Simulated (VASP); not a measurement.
All values below come from SCAN meta-GGA, VASP's PBE PAW potentials (set 64) (plane waves; VASP 6.6.1).

A VASP calculation is set up with these files.

**POSCAR**
```
Ag atom
12.0
  1.0000000000   0.0000000000   0.0000000000
  0.0000000000   1.0416666667   0.0000000000
  0.0000000000   0.0000000000   1.0833333333
Ag
1
Cartesian
  0.0000000000   0.0000000000   0.0000000000
```

**INCAR**
```
# general
SYSTEM =Ag atom
PREC   =Normal
ENCUT  =520
LREAL  =.False.
LASPH  =.True.
ISYM   =0

# electronic loop
EDIFF  =1E-6
NELM   =200
ALGO   =All
LMAXMIX=4
LMIXTAU=.True.

# smearing
ISMEAR =0
SIGMA  =0.01

# functional
METAGGA=SCAN

# spin
ISPIN  =2
MAGMOM =1
NUPDOWN=1

# output
LWAVE  =.False.
LCHARG =.False.
LORBIT =10
```

**KPOINTS**
```
Automatic
0
Gamma
1 1 1
0 0 0
```

POTCAR, in this order: Ag (PBE.64 set). Program: vasp_gam. Read from the step before: WAVECAR.

What VASP printed:

File OSZICAR:
```
       N       E                     dE             d eps       ncg     rms           ort
SDA:   1    -0.284677620223E+02   -0.28468E+02    0.00000E+00    10   0.709E-01   0.000E+00
CGA:   2    -0.284846072833E+02   -0.16845E-01   -0.17466E-01    10   0.280E-01  -0.126E-01
CGA:   3    -0.284895369610E+02   -0.49297E-02   -0.49042E-02    10   0.413E-02   0.311E-02
SDA:   4    -0.284902019481E+02   -0.66499E-03   -0.73654E-03    10   0.157E-02   0.160E-02
SDA:   5    -0.284908326212E+02   -0.63067E-03   -0.74027E-03    10   0.174E-02  -0.394E-03
SDA:   6    -0.284909281775E+02   -0.95556E-04   -0.18456E-03    10   0.405E-03   0.732E-03
SDA:   7    -0.284909425671E+02   -0.14390E-04   -0.43946E-04    10   0.229E-03   0.280E-03
SDA:   8    -0.284909586677E+02   -0.16101E-04   -0.29854E-04    10   0.164E-03   0.185E-03
SDA:   9    -0.284909710847E+02   -0.12417E-04   -0.21415E-04    10   0.124E-03   0.138E-03
SDA:  10    -0.284909762800E+02   -0.51953E-05   -0.13803E-04    10   0.992E-04   0.108E-03
SDA:  11    -0.284909773652E+02   -0.10852E-05   -0.89997E-05    10   0.827E-04   0.888E-04
 trl  12    -0.284909765089E+02    0.85629E-06   -0.56546E-04    10   0.827E-04   0.751E-04
SDA:  13    -0.284909755191E+02    0.18461E-05   -0.56546E-04    10   0.656E-04   0.714E-04
 trl  14    -0.284909733223E+02    0.21968E-05   -0.41859E-04    10   0.656E-04   0.603E-04
SDA:  15    -0.284909724743E+02    0.30448E-05   -0.41859E-04    10   0.532E-04   0.577E-04
 trl  16    -0.284909699840E+02    0.24903E-05   -0.31930E-04    10   0.532E-04   0.493E-04
SDA:  17    -0.284909693218E+02    0.31525E-05   -0.31930E-04    10   0.440E-04   0.474E-04
 trl  18    -0.284909673349E+02    0.19868E-05   -0.24316E-04    10   0.440E-04   0.409E-04
SDA:  19    -0.284909663981E+02    0.29236E-05   -0.24316E-04    10   0.368E-04   0.395E-04
SDA:  20    -0.284909665013E+02   -0.10318E-06   -0.11085E-06    10   0.369E-04   0.366E-04
   1 F= -.28490967E+02 E0= -.28490967E+02  d E =-.436312E-14  mag=     1.0000
```

File OUTCAR:
```
------------------------ aborting loop because EDIFF is reached ----------------------------------------
  FORCE on cell =-STRESS in cart. coord.  units (eV):
  Direction    XX          YY          ZZ          XY          YZ          ZX
  --------------------------------------------------------------------------------------
  Total       -0.0311348     -0.0139281     -0.0298442     -0.0000044      0.0000354      0.0000231
  in kB       -0.0255812     -0.0114437     -0.0245209     -0.0000036      0.0000291      0.0000190
  external PRESSURE =      -0.0205153 kB  Pullay stress =       0.0000000 kB
  volume of cell :     1950.00
      direct lattice vectors                 reciprocal lattice vectors
    12.000000000  0.000000000  0.000000000     0.083333333  0.000000000  0.000000000
     0.000000000 12.500000000  0.000000000     0.000000000  0.080000000  0.000000000
     0.000000000  0.000000000 13.000000000     0.000000000  0.000000000  0.076923077
 POSITION                                       TOTAL-FORCE (eV/Angst)
 -----------------------------------------------------------------------------------
      0.00000      0.00000      0.00000         0.000012     -0.000031     -0.000034
 -----------------------------------------------------------------------------------
    total drift:                                0.000012     -0.000031     -0.000034
  FREE ENERGIE OF THE ION-ELECTRON SYSTEM (eV)
  ---------------------------------------------------
  free  energy   TOTEN  =       -28.4909665013 eV

  energy  without entropy=      -28.4909665013  energy(sigma->0) =      -28.49096650

 total charge

# of ion       s       p       d       tot
------------------------------------------
    1        0.404   0.000   9.337   9.741

 magnetization (x)

# of ion       s       p       d       tot
------------------------------------------
    1        0.404   0.000  -0.050   0.354
```
(Selected blocks of OUTCAR.)

**OUTCAR**
```
 val. band max:       -5.0291576351   @ k =   0.0000   0.0000   0.0000

 cond. band min:      -3.3813691922   @ k =   0.0000   0.0000   0.0000


 Fermi energy:        -4.9521459367

 spin component 1

 k-point     1 :       0.0000    0.0000    0.0000
  band No.  band energies     occupation
      1      -7.5781      1.00000
      2      -7.5762      1.00000
      3      -7.5757      1.00000
      4      -7.5741      1.00000
      5      -7.5739      1.00000
      6      -5.0292      1.00000
      7      -0.6168      0.00000
      8      -0.6149      0.00000
      9      -0.6093      0.00000
     10       0.2399      0.00000

 Fermi energy:        -7.2711876933

 spin component 2

 k-point     1 :       0.0000    0.0000    0.0000
  band No.  band energies     occupation
      1      -7.3354      1.00000
      2      -7.3338      1.00000
      3      -7.3280      1.00000
      4      -7.3275      1.00000
      5      -7.3253      1.00000
      6      -3.3814      0.00000
      7       0.0716      0.00000
      8       0.1349      0.00000
      9       0.1554      0.00000
     10       0.1794      0.00000
```

The occupations show a full 4d shell and one unpaired 5s electron, the ground configuration of silver.

The cell is a free atom in a box.
